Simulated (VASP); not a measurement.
All values below come from r2SCAN meta-GGA, VASP's PBE PAW potentials (set 64) (plane waves; VASP).

Input for VASP

**KPOINTS**
```
Automatic mesh
0
Gamma
 6 6 6
```

INCAR:
```
SYSTEM = SrTe
PREC = Accurate; ENCUT = 480; LREAL = .FALSE.
LASPH = .TRUE.
EDIFF = 1E-7; NELM = 100; ALGO = Normal
LMAXMIX = 4; LMIXTAU = .TRUE.
ISMEAR = 0; SIGMA = 0.05
METAGGA = R2SCAN
ISIF = 2
LWAVE = .FALSE.; LCHARG = .FALSE.
```

File POSCAR:
```
SrTe
1
    0.0000000000     3.3552726750     3.3552726750
    3.3552726750     0.0000000000     3.3552726750
    3.3552726750     3.3552726750     0.0000000000
Sr Te
1 1
Direct
  0.0000000000   0.0000000000   0.0000000000
  0.5223528778   0.4776471222   0.4776471222
```

POTCAR, in this order: Sr_sv Te (PBE.64 set). Program: vasp_std.

Output

OUTCAR:
```
 ion  position               nearest neighbor table
   1  0.000  0.000  0.000-   2 3.21   2 3.36   2 3.36   2 3.36   2 3.36   2 3.51
   2  0.522  0.478  0.478-   1 3.21   1 3.36   1 3.36   1 3.36   1 3.36   1 3.51
  LATTYP: Found a face centered cubic cell.
 ALAT       =     6.7105453500
 Subroutine PRICEL returns:
 Original cell was already a primitive cell.
 Subroutine GETGRP returns: Found  8 space group operations
The static configuration has the point symmetry C_4v.
The dynamic configuration has the point symmetry C_4v.
 Subroutine INISYM returns: Found  8 space group operations
 Subroutine IBZKPT returns following result:
 Found     30 irreducible k-points:

 Following reciprocal coordinates:
            Coordinates               Weight
  0.000000  0.000000  0.000000      1.000000
  0.166667  0.000000  0.000000      8.000000
  0.333333  0.000000  0.000000      8.000000
  0.500000  0.000000  0.000000      4.000000
  0.166667  0.166667  0.000000      4.000000
  0.000000  0.166667  0.166667      2.000000
  0.333333  0.166667  0.000000     16.000000
  0.000000  0.333333  0.166667      8.000000
  0.500000  0.166667  0.000000     16.000000
...
```

**OSZICAR**
```
       N       E                     dE             d eps       ncg     rms          rms(c)
DAV:   1     0.365239694882E+02    0.36524E+02   -0.68386E+03   720   0.111E+03
DAV:   2    -0.436133033903E+02   -0.80137E+02   -0.75284E+02   884   0.209E+02
DAV:   3    -0.483993784322E+02   -0.47861E+01   -0.47447E+01  1080   0.473E+01
DAV:   4    -0.486723323735E+02   -0.27295E+00   -0.27236E+00  1080   0.994E+00
DAV:   5    -0.486754099258E+02   -0.30776E-02   -0.30771E-02   980   0.120E+00    0.131E+01
DAV:   6    -0.444553548822E+02    0.42201E+01   -0.19159E+00  1028   0.884E+00    0.894E+00
DAV:   7    -0.453144812634E+02   -0.85913E+00   -0.86762E-01   984   0.923E+00    0.150E+00
DAV:   8    -0.452481446010E+02    0.66337E-01   -0.62995E-01   896   0.654E+00    0.251E+00
DAV:   9    -0.443853749755E+02    0.86277E+00   -0.20488E-01   724   0.477E+00    0.121E+00
DAV:  10    -0.445238209184E+02   -0.13845E+00   -0.37403E-02   928   0.196E+00    0.365E-01
DAV:  11    -0.444883405324E+02    0.35480E-01   -0.93674E-02   744   0.333E+00    0.918E-01
DAV:  12    -0.445249865644E+02   -0.36646E-01   -0.28095E-02   740   0.182E+00    0.367E-01
DAV:  13    -0.445588703639E+02   -0.33884E-01   -0.84163E-03   784   0.849E-01    0.265E-01
DAV:  14    -0.445645235961E+02   -0.56532E-02   -0.11316E-03   848   0.407E-01    0.940E-02
DAV:  15    -0.445655633862E+02   -0.10398E-02   -0.86540E-04   816   0.368E-01    0.109E-01
DAV:  16    -0.445656752905E+02   -0.11190E-03   -0.18619E-04   992   0.149E-01    0.124E-01
DAV:  17    -0.445657216481E+02   -0.46358E-04   -0.22162E-05   872   0.564E-02    0.983E-02
DAV:  18    -0.445657830226E+02   -0.61375E-04   -0.45614E-05   812   0.832E-02    0.508E-02
DAV:  19    -0.445658188882E+02   -0.35866E-04   -0.25888E-05   924   0.558E-02    0.283E-02
DAV:  20    -0.445658193012E+02   -0.41302E-06   -0.71825E-06  1132   0.280E-02    0.526E-03
DAV:  21    -0.445658158516E+02    0.34495E-05   -0.22329E-06   844   0.190E-02    0.999E-03
DAV:  22    -0.445658215576E+02   -0.57060E-05   -0.22102E-06   824   0.183E-02    0.363E-03
DAV:  23    -0.445658213757E+02    0.18191E-06   -0.57142E-07  1112   0.732E-03    0.111E-03
DAV:  24    -0.445658213077E+02    0.68022E-07   -0.26704E-08   596   0.187E-03
   1 F= -.44565821E+02 E0= -.44565821E+02  d E =-.568038E-13
```

OUTCAR:
```
------------------------ aborting loop because EDIFF is reached ----------------------------------------
  FORCE on cell =-STRESS in cart. coord.  units (eV):
  Direction    XX          YY          ZZ          XY          YZ          ZX
  --------------------------------------------------------------------------------------
  Total        0.3938266     -0.0265575     -0.0265575      0.0000000      0.0000000      0.0000000
  in kB        8.3522257     -0.5632283     -0.5632283      0.0000000      0.0000000      0.0000000
  external PRESSURE =       2.4085897 kB  Pullay stress =       0.0000000 kB
  volume of cell :       75.55
      direct lattice vectors                 reciprocal lattice vectors
     0.000000000  3.355272675  3.355272675    -0.149019185  0.149019185  0.149019185
     3.355272675  0.000000000  3.355272675     0.149019185 -0.149019185  0.149019185
     3.355272675  3.355272675  0.000000000     0.149019185  0.149019185 -0.149019185
 POSITION                                       TOTAL-FORCE (eV/Angst)
 -----------------------------------------------------------------------------------
      0.00000      0.00000      0.00000        -0.414600      0.000000      0.000000
      3.20527      3.35527      3.35527         0.414600      0.000000      0.000000
 -----------------------------------------------------------------------------------
    total drift:                                0.000442      0.000000      0.000000
  FREE ENERGIE OF THE ION-ELECTRON SYSTEM (eV)
  ---------------------------------------------------
  free  energy   TOTEN  =       -44.5658213077 eV

  energy  without entropy=      -44.5658213077  energy(sigma->0) =      -44.56582131
```
(Selected blocks of OUTCAR.)

The compound is SrTe in the rock salt structure. This cell was strained or had an atom moved on purpose.
